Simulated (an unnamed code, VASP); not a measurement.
# CsPbCl3: VASP beside the unnamed code, part 2 of 2

Aim: how closely do two programs agree when they are given the same cell, functional and k mesh? The cell is generated by rule, not measured, and may not be a known phase. The cell is taken from a series of runs on this material, whose earlier steps may have relaxed, scaled, displaced or heated it; both programs get it as it stands.

VASP 6.6.1 and the unnamed code.

So far: The structure; the unnamed code: relaxation of cell and atoms, PBEsol, pair 1; VASP: relaxation of cell and atoms, PBEsol, pair 1; Side by side.

## Step 5: VASP: relaxation of cell and atoms, PBEsol, pair 2

Level of this step: PBEsol; plane waves and PAW (Cs_sv, Pb_d, Cl); invented cell (VASP).

The relaxed volume is the usual yardstick between codes: in a stiff, nearly cubic crystal its relative difference is about their pressure difference at one cell divided by the bulk modulus. This pair takes another cell of the material, with 10 atoms against 5 for the pair before.

File INCAR:

```
SYSTEM = CsPbCl3
PREC = Accurate
ENCUT = 500
EDIFF = 1E-07
NELM = 120
ISMEAR = 0
SIGMA = 0.01
LREAL = .FALSE.
ALGO = Normal
GGA = PS
NBANDS = 54
LORBIT = 11
LWAVE = .FALSE.
LCHARG = .FALSE.
ISIF = 3
IBRION = 2
NSW = 80
EDIFFG = -0.005
LASPH = .TRUE.
GGA_COMPAT = .FALSE.
NELMIN = 4
EFERMI = MIDGAP
KPAR = 2
```

File POSCAR:

```
CsPbCl3
1.0
    7.7740990000      0.0000000000      0.0000000000
    0.0000000000      7.7740990000      0.0000000000
    0.0000000000      0.0000000000      5.6962170000
Cs Pb Cl
2 2 6
Direct
    0.0000000000      0.5000000643      0.0000000000
    0.5000000643      0.0000000000      0.0000000000
    0.0000000000      0.0000000000      0.5000000878
    0.5000000643      0.5000000643      0.5000000878
    0.3135469461      0.8135468818      0.5000000878
    0.6864530539      0.1864531182      0.5000000878
    0.8135468818      0.6864530539      0.5000000878
    0.1864531182      0.3135469461      0.5000000878
    0.0000000000      0.0000000000      0.0000000000
    0.5000000643      0.5000000643      0.0000000000
```

File KPOINTS:

```
Automatic mesh
0
Gamma
6 6 6
0 0 0
```

PAW data sets: Cs_sv, Pb_d and Cl (PBE family, release 64).

Started as:

```bash
$ mpirun -np 2 vasp_std
```

Numbers of over 12 decimals in the logs are rounded to 6 here.

Log:

```text
[banner, memory and clock lines left out]
running    2 mpi-ranks, on    1 nodes
[...]
[... a notice as in an earlier step ...]

 LDA part: xc-table for (Slater+PW92), standard interpolation
 POSCAR, INCAR and KPOINTS ok, starting setup
[...]
entering main loop
       N       E                     dE             d eps       ncg     rms          rms(c)
DAV:   1     0.848929692393E+03    0.84893E+03   -0.37000E+04  4320   0.143E+03
DAV:   2     0.909719637733E+02   -0.75796E+03   -0.72614E+03  5088   0.347E+02
DAV:   3    -0.329865439112E+02   -0.12396E+03   -0.12253E+03  5674   0.161E+02
DAV:   4    -0.381806753033E+02   -0.51941E+01   -0.51736E+01  5520   0.400E+01
[...]
DAV:  14    -0.369021870736E+02   -0.30432E-06   -0.82446E-07  4834   0.474E-03    0.134E-03
DAV:  15    -0.369021873105E+02   -0.23691E-06   -0.42743E-07  4174   0.429E-03    0.540E-04
DAV:  16    -0.369021873663E+02   -0.55777E-07   -0.42773E-08  3126   0.115E-03
   1 F= -.36902187E+02 E0= -.36902187E+02  d E =-.369022E+02
[...]
N       E                     dE             d eps       ncg     rms          rms(c)
DAV:   1    -0.369032052569E+02   -0.10179E-02   -0.26283E-02  6010   0.120E+00    0.176E-01
DAV:   2    -0.369023691240E+02    0.83613E-03   -0.18182E-03  5958   0.296E-01    0.585E-02
DAV:   3    -0.369022398746E+02    0.12925E-03   -0.46314E-04  5832   0.152E-01    0.273E-02
DAV:   4    -0.369022406638E+02   -0.78922E-06   -0.20098E-05  6728   0.273E-02    0.148E-02
DAV:   5    -0.369022436440E+02   -0.29802E-05   -0.46163E-06  5776   0.145E-02    0.438E-03
DAV:   6    -0.369022450560E+02   -0.14120E-05   -0.49874E-07  4554   0.383E-03    0.855E-04
DAV:   7    -0.369022452075E+02   -0.15151E-06   -0.47790E-08  2938   0.151E-03    0.266E-04
DAV:   8    -0.369022451260E+02    0.81502E-07   -0.17758E-08  2736   0.112E-03
   2 F= -.36902245E+02 E0= -.36902245E+02  d E =-.577597E-04
 trial-energy change:   -0.000058  1 .order   -0.000061   -0.000101   -0.000020
 step:   1.3404(harm=  1.2473)  dis= 0.00019  next Energy=   -36.902248 (dE=-0.611E-04)
 reached required accuracy - stopping structural energy minimisation
```

OUTCAR, selected parts (step 5):

```text
  Total       -0.0206168     -0.0206168      0.0005442      0.0000000      0.0000000      0.0000000
  in kB       -0.0960619     -0.0960619      0.0025358      0.0000000      0.0000000      0.0000000
  external PRESSURE =      -0.0631960 kB  Pullay stress =       0.0000000 kB

 POSITION                                       TOTAL-FORCE (eV/Angst)
 -----------------------------------------------------------------------------------
      0.00000      3.88533      0.00000        -0.000000      0.000000      0.000000
      3.88533      0.00000      0.00000        -0.000000      0.000000      0.000000
     -0.00000      0.00000      2.84731         0.000000      0.000000      0.000000
      3.88533      3.88533      2.84731         0.000000      0.000000      0.000000
      2.43633      6.32165      2.84731        -0.001703     -0.001703      0.000000
      5.33433      1.44900      2.84731         0.001703      0.001703      0.000000
      6.32165      5.33433      2.84731        -0.001703      0.001703      0.000000
      1.44900      2.43633      2.84731         0.001703     -0.001703      0.000000
      0.00000      0.00000      0.00000        -0.000000      0.000000      0.000000
      3.88533      3.88533      0.00000        -0.000000      0.000000      0.000000
 -----------------------------------------------------------------------------------
    total drift:                                0.000374     -0.000701     -0.003080

  FREE ENERGIE OF THE ION-ELECTRON SYSTEM (eV)
  ---------------------------------------------------
  free  energy   TOTEN  =       -36.9022451260 eV

  energy  without entropy=      -36.9022451260  energy(sigma->0) =      -36.90224513

[... 1 part as in an earlier step ...]

[... 3 further parts left out ...]
[key lines of the parts left out:]
E-fermi :   2.4677
```

The run keeps the 16 symmetry operations of its start, so it cannot find a distortion of lower symmetry.

## Step 6: unnamed code: relaxation of cell and atoms, PBEsol, pair 2

The same cell, functional and mesh now go to the unnamed code, which takes its cutoff from its data sets.

The cell is taken from a series of runs on this material, whose earlier steps may have relaxed, scaled, displaced or heated it; both programs get it as it stands.

File input.yaml:

```yaml
crystal:
  lattice:
    - [7.7740991746, 0.0, 0.0]
    - [0.0, 7.7740991746, 0.0]
    - [0.0, 0.0, 5.6962172791]
  atoms:
    - { symbol: Cs, position: [0.0, 0.5, 0.0] }
    - { symbol: Cs, position: [0.5, 0.0, 0.0] }
    - { symbol: Pb, position: [0.0, 0.0, 0.5] }
    - { symbol: Pb, position: [0.5, 0.5, 0.5] }
    - { symbol: Cl, position: [0.3135469061, 0.8135469061, 0.5] }
    - { symbol: Cl, position: [0.6864530939, 0.1864530939, 0.5] }
    - { symbol: Cl, position: [0.8135469061, 0.6864530939, 0.5] }
    - { symbol: Cl, position: [0.1864530939, 0.3135469061, 0.5] }
    - { symbol: Cl, position: [0.0, 0.0, 0.0] }
    - { symbol: Cl, position: [0.5, 0.5, 0.0] }
kpoints:
  mp_grid: { grid: [6, 6, 6] }
hamiltonian:
  xc: pbesol
  pseudopotentials: { kind: paw, paw: { folder: soft_1 }, xc_functional: pbe }
scf:
  occupations: { method: fixed }
output:
  forces: true
  stress: true
  eigenvalues: true
relax:
  adjacent_minimum: "off"
  f_tol: 0.001
  max_steps: 60
  cell: { stress_tol: 0.01 }
```

Started as:

```bash
$ dft run input.yaml --threads 4 --pin off --max-ram 16384MiB --backend cpu --events-out ev --progress --plain --runs-dir out
```

Log:

```text
[...]
Crystal: 10 atoms, lattice volume = 344.260 Å³
Basis set: ecut = 420 eV, 6711 PW (Γ), exchange–correlation on 108×108×80 points (8 copies of the dense FFT grid, shifted against one another)
Bands: 54, of which v1, the nominal top of the filled ones, is band 44 counted from 1 (43 counted from 0)
Symmetry: 16 space group operations
[...]
k-points: 40 of 216
[...]
- { symbol: Cs, position: [0.5, 0.0, 0.0] }
    - { symbol: Pb, position: [0.0, 0.0, 0.5] }
    - { symbol: Pb, position: [0.5, 0.5, 0.5] }
    - { symbol: Cl, position: [0.313547, 0.8135469061, 0.5] }
    - { symbol: Cl, position: [0.6864530939, 0.1864530939, 0.5] }
    - { symbol: Cl, position: [0.8135469061, 0.6864530939, 0.5] }
    - { symbol: Cl, position: [0.1864530939, 0.313547, 0.5] }
    - { symbol: Cl, position: [0.0, 0.0, 0.0] }
    - { symbol: Cl, position: [0.5, 0.5, 0.0] }
[key lines of the parts left out:]
SCF converged after 7 iterations
Free energy (F): -41066.104918 eV
Fermi energy:    3.809301 eV
P = ⅓ Tr σ = -0.0052 GPa (-0.052 kbar)
```

Elapsed: 34 s, on 4 threads of Arm Neoverse V1, shared host; peak memory 1.1 GiB.

## Step 7: Side by side

What differs besides the data sets and the points named for the pairs above, as far as they apply: fixed occupations in the unnamed code, narrow Gaussian smearing in VASP. Total energies have different zeros and are not compared.

Both answers:

```
                                         quantity  unnamed   VASP  difference
                                      volume (Å³)  344.26  343.86     +0.12 %
edge a after relaxation, in the typed setting (Å)   7.774   7.771     +0.04 %
edge c after relaxation, in the typed setting (Å)   5.696   5.695     +0.03 %
```

## Step 8: VASP: relaxation of cell and atoms, PBEsol, pair 3

The relaxed volume is the usual yardstick between codes: in a stiff, nearly cubic crystal its relative difference is about their pressure difference at one cell divided by the bulk modulus.

INCAR is that of step 5.

File POSCAR:

```
CsPbCl3
1.0
    6.8549230000     -3.9254140000      0.0000000000
    6.8549230000      3.9254140000      0.0000000000
   -4.3341810000      0.0000000000      6.4000320000
Cs Pb Cl
2 2 6
Direct
    0.2367116109      0.7632884255      0.2500000000
    0.7632883891      0.2367115745      0.7500000000
    0.5000000365      0.0000000365      0.0000000000
    0.0000000000      0.5000000000      0.5000000000
    0.6799938492      0.8021159999      0.6782909835
    0.3200061508      0.1978840001      0.3217090165
    0.7759301494      0.2240698870      0.2500000000
    0.2240698506      0.7759301130      0.7500000000
    0.1978840366      0.3200061872      0.8217090165
    0.8021159634      0.6799938128      0.1782909835
```

KPOINTS is that of step 5.

Started as:

```bash
$ mpirun -np 2 vasp_std
```

Log:

```text
[... set-up lines as in an earlier step ...]
 entering main loop
       N       E                     dE             d eps       ncg     rms          rms(c)
DAV:   1     0.862729588423E+03    0.86273E+03   -0.37446E+04  7376   0.144E+03
DAV:   2     0.942191090249E+02   -0.76851E+03   -0.73767E+03  8674   0.349E+02
DAV:   3    -0.327801328742E+02   -0.12700E+03   -0.12592E+03  9526   0.163E+02
DAV:   4    -0.381809445839E+02   -0.54008E+01   -0.53807E+01  9472   0.410E+01
[...]
DAV:  14    -0.369092552276E+02   -0.42699E-06   -0.90622E-07  8320   0.510E-03    0.165E-03
DAV:  15    -0.369092555263E+02   -0.29867E-06   -0.59179E-07  7520   0.502E-03    0.617E-04
DAV:  16    -0.369092555806E+02   -0.54273E-07   -0.52810E-08  5464   0.132E-03
   1 F= -.36909256E+02 E0= -.36909256E+02  d E =-.369093E+02
[...]
N       E                     dE             d eps       ncg     rms          rms(c)
DAV:   1    -0.369099586568E+02   -0.70313E-03   -0.18181E-02 10254   0.100E+00    0.147E-01
DAV:   2    -0.369093789275E+02    0.57973E-03   -0.12588E-03 10166   0.247E-01    0.486E-02
DAV:   3    -0.369092898613E+02    0.89066E-04   -0.32908E-04 10032   0.129E-01    0.229E-02
DAV:   4    -0.369092914557E+02   -0.15944E-05   -0.13606E-05 11382   0.221E-02    0.121E-02
DAV:   5    -0.369092940828E+02   -0.26270E-05   -0.28668E-06  9926   0.112E-02    0.374E-03
DAV:   6    -0.369092952620E+02   -0.11793E-05   -0.30413E-07  6850   0.319E-03    0.659E-04
DAV:   7    -0.369092953974E+02   -0.13543E-06   -0.33473E-08  4972   0.140E-03    0.254E-04
DAV:   8    -0.369092953210E+02    0.76466E-07   -0.13537E-08  4812   0.103E-03
   2 F= -.36909295E+02 E0= -.36909295E+02  d E =-.397404E-04
 trial-energy change:   -0.000040  1 .order   -0.000042   -0.000070   -0.000014
 step:   1.3662(harm=  1.2470)  dis= 0.00017  next Energy=   -36.909298 (dE=-0.422E-04)
 reached required accuracy - stopping structural energy minimisation
```

OUTCAR, selected parts (step 8):

```text
  Total       -0.0113375     -0.0154629     -0.0057736      0.0000000      0.0000000      0.0084474
  in kB       -0.0527900     -0.0719987     -0.0268831      0.0000000      0.0000000      0.0393330
  external PRESSURE =      -0.0505573 kB  Pullay stress =       0.0000000 kB

 POSITION                                       TOTAL-FORCE (eV/Angst)
 -----------------------------------------------------------------------------------
      5.76968      2.06624      1.59985         0.000000     -0.001276      0.000000
      3.60344     -2.06624      4.79880        -0.000000      0.001276      0.000000
      3.42640     -1.96199      0.00019         0.000000      0.000000      0.000000
      8.11297     -1.96199      3.19951        -0.000000      0.000000      0.000000
      7.21786      0.47908      4.34029        -0.001153     -0.001732      0.001187
      2.15527     -0.47908      2.05836         0.001153      0.001732     -0.001187
      5.76968     -2.16541      1.59985        -0.000000      0.001759     -0.000000
      3.60344      2.16541      4.79880         0.000000     -0.001759     -0.000000
     -0.01097      0.47908      5.25730         0.001153     -0.001732     -0.001187
      9.38410     -0.47908      1.14135        -0.001153      0.001732      0.001187
 -----------------------------------------------------------------------------------
    total drift:                               -0.000443     -0.000109     -0.000002

  FREE ENERGIE OF THE ION-ELECTRON SYSTEM (eV)
  ---------------------------------------------------
  free  energy   TOTEN  =       -36.9092953210 eV

  energy  without entropy=      -36.9092953210  energy(sigma->0) =      -36.90929532

[... 1 part as in an earlier step ...]

[... 3 further parts left out ...]
[key lines of the parts left out:]
E-fermi :   2.4599
```

The run keeps the 4 symmetry operations of its start, so it cannot find a distortion of lower symmetry.

## Step 9: unnamed code: relaxation of cell and atoms, PBEsol, pair 3

The same cell, functional and mesh now go to the unnamed code, which takes its cutoff from its data sets.

The cell is taken from a series of runs on this material, whose earlier steps may have relaxed, scaled, displaced or heated it; both programs get it as it stands.

input.yaml, the sections that differ from step 6:

```yaml
crystal:
  lattice:
    - [6.854923014, -3.925413835, 0.0]
    - [6.854923014, 3.925413835, 0.0]
    - [-4.3341809609, 0.0, 6.4000322232]
  atoms:
    - { symbol: Cs, position: [0.2367115204, 0.7632884796, 0.25] }
    - { symbol: Cs, position: [0.7632884796, 0.2367115204, 0.75] }
    - { symbol: Pb, position: [0.5, 0.0, 0.0] }
    - { symbol: Pb, position: [0.0, 0.5, 0.5] }
    - { symbol: Cl, position: [0.6799938234, 0.8021159688, 0.678290957] }
    - { symbol: Cl, position: [0.3200061766, 0.1978840312, 0.321709043] }
    - { symbol: Cl, position: [0.7759301802, 0.2240698198, 0.25] }
    - { symbol: Cl, position: [0.2240698198, 0.7759301802, 0.75] }
    - { symbol: Cl, position: [0.1978840312, 0.3200061766, 0.821709043] }
    - { symbol: Cl, position: [0.8021159688, 0.6799938234, 0.178290957] }
# kpoints, hamiltonian, scf, output, relax: as in step 6
```

Started as:

```bash
$ dft run input.yaml --threads 4 --pin off --max-ram 16384MiB --backend cpu --events-out ev --progress --plain --runs-dir out
```

Log:

```text
[...]
Crystal: 10 atoms, lattice volume = 344.429 Å³
Basis set: ecut = 420 eV, 6697 PW (Γ), exchange–correlation on 108×108×108 points (8 copies of the dense FFT grid, shifted against one another)
Bands: 54, of which v1, the nominal top of the filled ones, is band 44 counted from 1 (43 counted from 0)
Symmetry: 4 space group operations
[...]
k-points: 68 of 216
[...]
- { symbol: Pb, position: [0.5, 0.0, 0.0] }
    - { symbol: Pb, position: [2.7755575615628914e-17, 0.5, 0.500000] }
    - { symbol: Cl, position: [0.6799938234, 0.802116, 0.678291] }
    - { symbol: Cl, position: [0.3200061766, 0.197884, 0.321709043] }
    - { symbol: Cl, position: [0.775930, 0.224070, 0.250000] }
    - { symbol: Cl, position: [0.224070, 0.775930, 0.75] }
    - { symbol: Cl, position: [0.197884, 0.3200061766, 0.821709043] }
    - { symbol: Cl, position: [0.802116, 0.679994, 0.178290957] }
[key lines of the parts left out:]
SCF converged after 6 iterations
Free energy (F): -41066.111849 eV
Fermi energy:    3.782180 eV
P = ⅓ Tr σ = 0.0013 GPa (0.013 kbar)
```

Run time: 57 s. Hardware: 4 threads of Arm Neoverse V1, shared host; peak memory 1.4 GiB.

## Step 10: Differences

Both answers:

```
                                         quantity  unnamed   VASP  difference
                                      volume (Å³)  344.43  344.09     +0.10 %
edge a after relaxation, in the typed setting (Å)   7.899   7.897     +0.03 %
edge c after relaxation, in the typed setting (Å)   7.729   7.727     +0.03 %
```

## Step 11: Outcome

| Quantity | Value |
| --- | --- |
| difference in volume (relaxation of cell and atoms, PBEsol, pair 1) | 0.15 % |
| difference in volume (relaxation of cell and atoms, PBEsol, pair 2) | 0.12 % |
| difference in volume (relaxation of cell and atoms, PBEsol, pair 3) | 0.097 % |

The difference in volume is 0.15 % (relaxation of cell and atoms, PBEsol, pair 1), within the 1.2 % picked in this series as the mark of a large difference, as far as the stopping tolerances let one tell. 3 further pairs of this series are not shown here. How closely two codes agree says nothing of how well the functional describes the real material.

[Lines on the potential files, build, host, timing and source positions are cut from VASP's logs without a mark.]

[Logs are printed without paths, hosts, clocks, repeated set-up lines and the standing remarks that a program may print on its own settings, such as how far it seeks lower states.]

[Hosts, paths, dates, database ids (printed as entryN), source tags and the programs' standing remarks are cut or masked in the printed files.]

[VASP runs that did not converge can be left out without a line of their own.]
